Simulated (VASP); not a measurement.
# Si (P6_3/mmc) in VASP: further runs

The runs below take Si through single point, with PBEsol.

Everything below comes from runs of VASP 6.6.1. Logs are shortened: lines on timing, memory, paths and dates and some standing lists are left out, and cuts for length are marked.

### 1 The structure

It takes space group P6_3/mmc (No. 194, hexagonal). The conventional cell has a = 2.694 Å, b = 2.694 Å, c = 8.932 Å, α = 90.00°, β = 90.00°, γ = 120.00°. Si (site symmetry -3m) has 12 Si at 2.69 to 2.72 Å as nearest neighbours. Si (site symmetry -6m2) is surrounded by 12 Si at 2.69 to 2.72 Å.

This isn't the form of Si at room conditions, which is diamond.

### 2 Single point, PBEsol

File INCAR:

```
SYSTEM = Si
ALGO = Normal
EDIFF = 1E-7
ENCUT = 520
GGA = PS
ISIF = 2
ISMEAR = -1
LASPH = .True.
LCHARG = .False.
LREAL = .False.
LWAVE = .False.
NBANDS = 16
NELM = 80
PREC = Accurate
SIGMA = 0.1
```

File KPOINTS:

```
k-points
0
Gamma
  15 15 4
  0 0 0
```

File POSCAR:

```
Si
1.0
    2.6942521717      0.0000000000      0.0000000000
   -1.3471260858      2.3332908249      0.0000000000
    0.0000000000      0.0000000000      8.9318237140
Si
4
Direct
    0.0000000000      0.0000000000      1.0000000000
    0.0000000000      0.0000000000      0.5000000000
    0.3333333333      0.6666666667      0.2500000000
    0.6666666667      0.3333333333      0.7500000000
```

Potentials or basis: VASP PAW PBE potentials, release 64 (Si).

Command:

```console
cat potpaw_PBE.64/Si/POTCAR > POTCAR
mpirun -np 1 vasp_std > vasp.out
```

OUTCAR:

```text
SYSTEM = Si
   EDIFF = 1E-7
   ENCUT = 520
   GGA = PS
   ISIF = 2
   ISMEAR = -1
   LASPH = .True.
   LREAL = .False.
   NELM = 80
   PREC = Accurate

 ion  position               nearest neighbor table
   1  0.000  0.000  0.000-   3 2.72   4 2.72   3 2.72   4 2.72   4 2.72   3 2.72
   2  0.000  0.000  0.500-   3 2.72   4 2.72   3 2.72   4 2.72   4 2.72   3 2.72
   3  0.333  0.667  0.250-   1 2.72   2 2.72   1 2.72   2 2.72   1 2.72   2 2.72
   4  0.667  0.333  0.750-   1 2.72   2 2.72   1 2.72   2 2.72   1 2.72   2 2.72

  LATTYP: Found a hexagonal cell.
 ALAT       =     2.6942521717
 C/A-ratio  =     3.3151402114

  Lattice vectors:

 A1 = (   2.6942521717,   0.0000000000,   0.0000000000)
 A2 = (  -1.3471260858,   2.3332908249,   0.0000000000)
 A3 = (   0.0000000000,   0.0000000000,   8.9318237140)

Analysis of symmetry for initial positions (statically):
=====================================================================
 Subroutine PRICEL returns:
 Original cell was already a primitive cell.

 Routine SETGRP: Setting up the symmetry group for a
 hexagonal supercell.

 Subroutine GETGRP returns: Found 24 space group operations
 (whereof 12 operations were pure point group operations)
 out of a pool of 24 trial point group operations.

The static configuration has the point symmetry D_3d.
 The point group associated with its full space group is D_6h.

Analysis of symmetry for dynamics (positions and initial velocities):
=====================================================================
 Subroutine PRICEL returns:
 Original cell was already a primitive cell.

 Routine SETGRP: Setting up the symmetry group for a
 hexagonal supercell.

 Subroutine GETGRP returns: Found 24 space group operations
 (whereof 12 operations were pure point group operations)
 out of a pool of 24 trial point group operations.

The dynamic configuration has the point symmetry D_3d.
 The point group associated with its full space group is D_6h.

 Subroutine INISYM returns: Found 24 space group operations
 (whereof 12 operations are pure point group operations),
 and found     1 'primitive' translations

----------------------------------------------------------------------------------------

                                     Primitive cell

  volume of cell :      56.1497

  direct lattice vectors                    reciprocal lattice vectors
     2.694252172  0.000000000  0.000000000     0.371160506  0.214289618  0.000000000
    -1.347126086  2.333290825  0.000000000     0.000000000  0.428579236  0.000000000
     0.000000000  0.000000000  8.931823714     0.000000000  0.000000000  0.111959218

  length of vectors
     2.694252172  2.694252172  8.931823714     0.428579236  0.428579236  0.111959218

  position of ions in fractional coordinates (direct lattice)
     0.000000000  0.000000000  0.000000000
     0.000000000  0.000000000  0.500000000
     0.333333333  0.666666667  0.250000000
     0.666666667  0.333333333  0.750000000

  ion indices of the primitive-cell ions
   primitive index   ion index
                 1           1
                 2           2
                 3           3
                 4           4

----------------------------------------------------------------------------------------

 KPOINTS: k-points

Automatic generation of k-mesh.
 Grid dimensions read from file:
 generate k-points for:   15   15    4

 Generating k-lattice:

  Cartesian coordinates                     Fractional coordinates (reciprocal lattice)
     0.024744034  0.014285975  0.000000000     0.066666667  0.000000000  0.000000000
     0.000000000  0.028571949  0.000000000     0.000000000  0.066666667  0.000000000
     0.000000000  0.000000000  0.027989805     0.000000000  0.000000000  0.250000000

  Length of vectors
     0.028571949  0.028571949  0.027989805

  Shift w.r.t. Gamma in fractional coordinates (k-lattice)
     0.000000000  0.000000000  0.000000000

 Subroutine IBZKPT returns following result:
 ===========================================

 Found     81 irreducible k-points:

 Following reciprocal coordinates:
            Coordinates               Weight
  0.000000  0.000000  0.000000      1.000000
  0.066667  0.000000  0.000000      6.000000
  0.133333  0.000000  0.000000      6.000000
  0.200000 -0.000000  0.000000      6.000000
  0.266667  0.000000  0.000000      6.000000
  0.333333 -0.000000  0.000000      6.000000
[... 16 lines left out ...]
  0.333333  0.200000  0.000000     12.000000
  0.400000  0.200000  0.000000      6.000000
 [... further k-points ...]
   k-points           NKPTS =     81   k-points in BZ     NKDIM =     81   number of bands    NBANDS=     16
   number of dos      NEDOS =    301   number of ions     NIONS =      4
   total plane-waves  NPLWV =  28000
   dimension x,y,z NGX =    20 NGY =   20 NGZ =   70
   dimension x,y,z NGXF=    40 NGYF=   40 NGZF=  140
   ions per type =               4
   NGX,Y,Z   is equivalent  to a cutoff of  12.34, 12.34, 13.03 a.u.
   NGXF,Y,Z  is equivalent  to a cutoff of  24.68, 24.68, 26.06 a.u.
 SYSTEM =  Si
   PREC   = accura    normal or accurate (medium, high low for compatibility)
   ISTART =      0    job   : 0-new  1-cont  2-samecut
   ICHARG =      2    charge: 1-file 2-atom 10-const
   ISPIN  =      1    spin polarized calculation?
   LNONCOLLINEAR =      F non collinear calculations
   LSORBIT =      F    spin-orbit coupling
   LASPH  =      T    aspherical Exc in radial PAW
   ENCUT  =  520.0 eV  38.22 Ry    6.18 a.u.   5.01  5.01 16.61*2*pi/ulx,y,z
   NELM   =     80;   NELMIN=  2; NELMDL= -5     # of ELM steps
   EDIFF  = 0.1E-06   stopping-criterion for ELM
   LREAL  =      F    real-space projection
   EDIFFG = 0.1E-05   stopping-criterion for IOM
   NSW    =      0    number of steps for IOM
   IBRION =     -1    ionic relax: 0-MD 1-quasi-New 2-CG
   NFREE  =      0    steps in history (QN), initial steepest desc. (CG)
   ISIF   =      2    stress and relaxation
   ISYM   =      2    0-nonsym 1-usesym 2-fastsym
   POTIM  = 0.5000    time-step for ionic-motion
   TEBEG  =    0.0;   TEEND  =   0.0 temperature during run
   PSTRESS=    0.0 pullay stress
   NELECT =      16.0000    total number of electrons
   NUPDOWN=      -1.0000    fix difference up-down
   EMIN   =  10.00;   EMAX   =-10.00  energy-range for DOS
[... 45 lines left out ...]
      2      -2.4006      2.00000
      3      -2.3981      2.00000
      4       2.6185      2.00000
      5       3.3016      2.00000
      6      11.5501      0.00006
[... 8 lines left out ...]
     15      21.4393      0.00000
     16      21.7483      0.00000

 k-point     2 :       0.0667    0.0000    0.0000
  band No.  band energies     occupation
      1      -4.0931      2.00000
      2      -2.2828      2.00000
      3      -2.2804      2.00000
      4       2.7355      2.00000
      5       3.4132      2.00000
      6      11.6524      0.00002
[... 8 lines left out ...]
     15      21.3343      0.00000
     16      21.6168      0.00000

 k-point     3 :       0.1333    0.0000    0.0000
  band No.  band energies     occupation
      1      -3.7376      2.00000
      2      -1.9301      2.00000
      3      -1.9280      2.00000
      4       3.0857      2.00000
      5       3.7480      2.00000
      6      11.9454      0.00000
[... 8 lines left out ...]
     15      20.3375      0.00000
     16      20.5000      0.00000

 k-point     4 :       0.2000   -0.0000    0.0000
  band No.  band energies     occupation
      1      -3.1466      2.00000
      2      -1.3438      2.00000
      3      -1.3421      2.00000
      4       3.6667      2.00000
      5       4.3043      2.00000
      6      11.9489      0.00000
[... 8 lines left out ...]
     15      18.5421      0.00000
     16      18.7279      0.00000

 k-point     5 :       0.2667    0.0000    0.0000
  band No.  band energies     occupation
      1      -2.3222      2.00000
      2      -0.5259      2.00000
      3      -0.5253      2.00000
      4       4.4740      2.00000
      5       5.0778      2.00000
      6       9.6631      1.99958
[... 8 lines left out ...]
     15      16.8133      0.00000
     16      17.6745      0.00000

 k-point     6 :       0.3333   -0.0000    0.0000
  band No.  band energies     occupation
      1      -1.2677      2.00000
      2       0.5185      2.00000
      3       0.5204      2.00000
      4       5.4949      2.00000
      5       6.0483      2.00000
      6       7.3587      2.00000
[... 8 lines left out ...]
     15      16.2020      0.00000
     16      17.0357      0.00000

 k-point     7 :       0.4000   -0.0000    0.0000
  band No.  band energies     occupation
      1       0.0118      2.00000
      2       1.7799      2.00000
      3       1.7906      2.00000
      4       5.1998      2.00000
      5       6.6525      2.00000
      6       6.7041      2.00000
[... 8 lines left out ...]
     15      15.7932      0.00000
     16      16.6347      0.00000

 k-point     8 :       0.4667   -0.0000    0.0000
  band No.  band energies     occupation
      1       1.5020      2.00000
      2       3.0336      2.00000
      3       3.2773      2.00000
      4       3.5036      2.00000
      5       4.9679      2.00000
      6       5.0578      2.00000
[... 8 lines left out ...]
     15      16.5863      0.00000
     16      16.6016      0.00000

 k-point     9 :       0.0667    0.0667    0.0000
  band No.  band energies     occupation
      1      -3.8560      2.00000
      2      -2.0476      2.00000
      3      -2.0454      2.00000
      4       2.9691      2.00000
      5       3.6365      2.00000
      6      11.8517      0.00000
[... 8 lines left out ...]
     15      21.1887      0.00000
     16      21.2615      0.00000
[... 172 lines left out ...]
 k-point    19 :       0.3333    0.1333    0.0000
  band No.  band energies     occupation
      1       0.3600      2.00000
      2       2.1243      2.00000
      3       2.1359      2.00000
      4       5.5345      2.00000
      5       6.9855      2.00000
      6       7.0330      2.00000
[... 8 lines left out ...]
     15      15.7433      0.00000
     16      16.7439      0.00000

 k-point    20 :       0.4000    0.1333    0.0000
  band No.  band energies     occupation
      1       1.8479      2.00000
      2       3.3802      2.00000
      3       3.6200      2.00000
      4       3.8370      2.00000
      5       5.3063      2.00000
      6       5.3920      2.00000
[... 8 lines left out ...]
     15      16.4325      0.00000
     16      16.8818      0.00000

 k-point    21 :       0.2000    0.2000    0.0000
  band No.  band energies     occupation
      1      -1.0338      2.00000
      2       0.7504      2.00000
      3       0.7524      2.00000
      4       5.7251      2.00000
      5       6.2766      2.00000
      6       9.1169      2.00000
[... 8 lines left out ...]
     15      15.6039      0.00000
     16      16.0030      0.00000

 k-point    22 :       0.2667    0.2000    0.0000
  band No.  band energies     occupation
      1       0.1293      2.00000
      2       1.8993      2.00000
      3       1.9064      2.00000
      4       6.7316      2.00000
      5       7.1189      2.00000
      6       7.2799      2.00000
[... 8 lines left out ...]
     15      15.0830      0.00000
     16      15.7146      0.00000

 k-point    23 :       0.3333    0.2000    0.0000
  band No.  band energies     occupation
      1       1.5123      2.00000
      2       3.2490      2.00000
      3       3.2804      2.00000
      4       4.9870      2.00000
      5       6.6191      2.00000
      6       6.6889      2.00000
[... 8 lines left out ...]
     15      15.2073      0.00000
     16      16.7250      0.00000

 k-point    24 :       0.4000    0.2000    0.0000
  band No.  band energies     occupation
      1       2.9669      2.00000
      2       3.2483      2.00000
      3       4.6799      2.00000
      4       4.8361      2.00000
      5       4.8935      2.00000
      6       5.1433      2.00000
[... 8 lines left out ...]
     15      15.2095      0.00000
     16      17.3888      0.00000

 [... further k-points ...]
[... 5 lines left out ...]
  --------------------------------------------------------------------------------------
  -------------------------------------------------------------------------------------
  Total       -0.2711055     -0.2711055      0.5876969     -0.0000000      0.0000000      0.0000000
  in kB       -7.7357353     -7.7357353     16.7693690     -0.0000000      0.0000000      0.0000000
  external PRESSURE =       0.4326328 kB  Pullay stress =       0.0000000 kB

 VOLUME and BASIS-vectors are now :
 -----------------------------------------------------------------------------
  energy-cutoff  :      520.00
  volume of cell :       56.15
      direct lattice vectors                 reciprocal lattice vectors
     2.694252172  0.000000000  0.000000000     0.371160506  0.214289618  0.000000000
    -1.347126086  2.333290825  0.000000000     0.000000000  0.428579236  0.000000000
     0.000000000  0.000000000  8.931823714     0.000000000  0.000000000  0.111959218

 POSITION                                       TOTAL-FORCE (eV/Angst)
 -----------------------------------------------------------------------------------
      0.00000      0.00000      0.00000        -0.000000      0.000000     -0.000000
      0.00000      0.00000      4.46591        -0.000000      0.000000     -0.000000
     -0.00000      1.55553      2.23296        -0.000000     -0.000000     -0.000000
      1.34713      0.77776      6.69887         0.000000      0.000000      0.000000
 -----------------------------------------------------------------------------------
    total drift:                               -0.000000      0.000000     -0.000000

  FREE ENERGIE OF THE ION-ELECTRON SYSTEM (eV)
  ---------------------------------------------------
  free  energy   TOTEN  =       -21.4319090141 eV

  energy  without entropy=      -21.3711672347  energy(sigma->0) =      -21.40153812
```

Run time: 43 s. Hardware: 1 thread of Intel Xeon Platinum 8259CL at 2.50GHz (Skylake/Cascade Lake), shared host; peak memory 0.19 GiB.

What came out:

```
Free energy            : -21.4319 eV
Pressure               : 0.0 GPa
Band gap on the k mesh : none (metal or under the smearing width)
```

Caveat: the PAW data sets were made with another functional, which shifts forces and pressure a little.

### 3 Single point, PBEsol

This run uses another cell than the first one, of 15.16 Å³/atom, 1.080 times its volume.

File INCAR:

```
PREC = Accurate
ENCUT = 520
EDIFF = 1E-6
ISMEAR = -1
SIGMA = 0.1
LREAL = F
LASPH = T
NELM = 80
ALGO = Normal
ISIF = 2
LWAVE = F
LCHARG = F
GGA = PS
NBANDS = 16
```

File KPOINTS:

```
Automatic mesh
0
Gamma
  15 15 4
```

File POSCAR:

```
Si
1.0
    2.7642638447      0.0000000000      0.0000000000
   -1.3821319224      2.3939227123      0.0000000000
    0.0000000000      0.0000000000      9.1639222265
Si
4
Direct
    0.0000000000      0.0000000000      1.0000000000
    0.0000000000      0.0000000000      0.5000000000
    0.3333333333      0.6666666667      0.2500000000
    0.6666666667      0.3333333333      0.7500000000
```

Potentials or basis: VASP PAW PBE potentials, release 64 (Si).

Command:

```console
cat potpaw_PBE.64/Si/POTCAR > POTCAR
mpirun -np 1 vasp_std > vasp.out
```

Run time: 43 s. Hardware: 1 thread of Intel Xeon Platinum 8259CL at 2.50GHz (Skylake/Cascade Lake), shared host; peak memory 0.21 GiB.

Results (log left out):

| Property | Result |
| --- | --- |
| Free energy | -21.3417 eV |
| Pressure | -6.1 GPa |
| Band gap on the k mesh | none (metal or under the smearing width) |

Stress tensor (GPa, compression positive):
```
-6.67  0.00  0.00
 0.00 -6.67  0.00
 0.00  0.00 -4.88
```

Levels at points of the mesh, in eV from the Fermi level:
```tsv
k point	band 4	band 5	band 6	band 7	band 8	band 9	band 10	band 11	band 12	band 13
(0.00, 0.00, 0.00)	-7.66	-6.70	1.01	1.01	8.15	8.15	8.72	8.72	9.30	9.30
(0.00, 0.00, 0.50)	-10.17	-3.41	-3.41	5.97	5.97	8.40	8.40	8.40	8.40	9.58
```

Caveat: the PAW data sets were made with another functional, which shifts forces and pressure a little.

### 4 Single point, PBEsol

This run uses another cell than the first one, of 15.72 Å³/atom, 1.120 times its volume.

File INCAR:

```
PREC     = Accurate       # precision mode
ENCUT    = 520            # plane-wave cutoff, eV
EDIFF    = 1E-6           # SCF threshold, eV
ISMEAR   = -1             # smearing method
SIGMA    = 0.1            # smearing width, eV
LREAL    = F              # projectors in reciprocal space
LASPH    = T              # aspherical terms in the spheres
NELM     = 100            # most SCF steps
ALGO     = Normal         # electronic algorithm
ISIF     = 2              # what is computed and relaxed
LWAVE    = F              # write WAVECAR
LCHARG   = T              # write CHGCAR
GGA      = PS             # functional
LELF     = T              # ELF
LVHAR    = T            
NBANDS   = 16             # bands
```

File KPOINTS:

```
regular mesh
0
Gamma
  15 15 4
```

File POSCAR:

```
Si
1.0
    2.7979777021      0.0000000000      0.0000000000
   -1.3989888510      2.4231197692      0.0000000000
    0.0000000000      0.0000000000      9.2756883907
Si
4
Direct
    0.0000000000      0.0000000000      1.0000000000
    0.0000000000      0.0000000000      0.5000000000
    0.3333333333      0.6666666667      0.2500000000
    0.6666666667      0.3333333333      0.7500000000
```

Command:

```console
cat potpaw_PBE.64/Si/POTCAR > POTCAR
mpirun -np 1 vasp_std > vasp.out
```

It took 48 s on 1 thread of Intel Xeon Platinum 8259CL at 2.50GHz (Skylake/Cascade Lake), shared host; peak memory 0.21 GiB.

The run converged. Its results:

| Quantity | Value |
| --- | --- |
| Free energy | -21.2405 eV |
| Pressure | -8.3 GPa |
| Band gap on the k mesh | none (metal or under the smearing width) |

Stress tensor (GPa, compression positive):
```
-8.83  0.00  0.00
 0.00 -8.83  0.00
 0.00  0.00 -7.21
```

Levels at points of the mesh, in eV from the Fermi level:
| k point | band 6 | band 7 | band 8 | band 9 | band 10 | band 11 |
| --- | --- | --- | --- | --- | --- | --- |
| (0.00, 0.00, 0.00) | 0.99 | 0.99 | 7.87 | 7.87 | 8.45 | 8.45 |
| (0.00, 0.00, 0.50) | -3.32 | 5.82 | 5.82 | 8.10 | 8.10 | 8.10 |

Caveat: the PAW data sets were made with another functional, which shifts forces and pressure a little.

### 5 Overview

| cell | gap on the mesh (eV) | pressure (GPa) |
| --- | --- | --- |
| P6_3/mmc, 14.04 Å³/atom | none | 0.0 |
| P6_3/mmc, 15.16 Å³/atom | none | -6.1 |
| P6_3/mmc, 15.72 Å³/atom | none | -8.3 |

Alike in all rows: task single point; level PBEsol; potentials or basis VASP PAW PBE potentials, release 64 (Si); no spin polarisation; k mesh 15 × 15 × 4; cutoff (eV) 520; smearing fermi-dirac 0.1 eV.

Every run on the cell as given and a fine mesh finds a metal.

Caveats: the PAW data sets were made with another functional, which shifts forces and pressure a little.

Absolute energies hang on the potentials; compare differences alone.
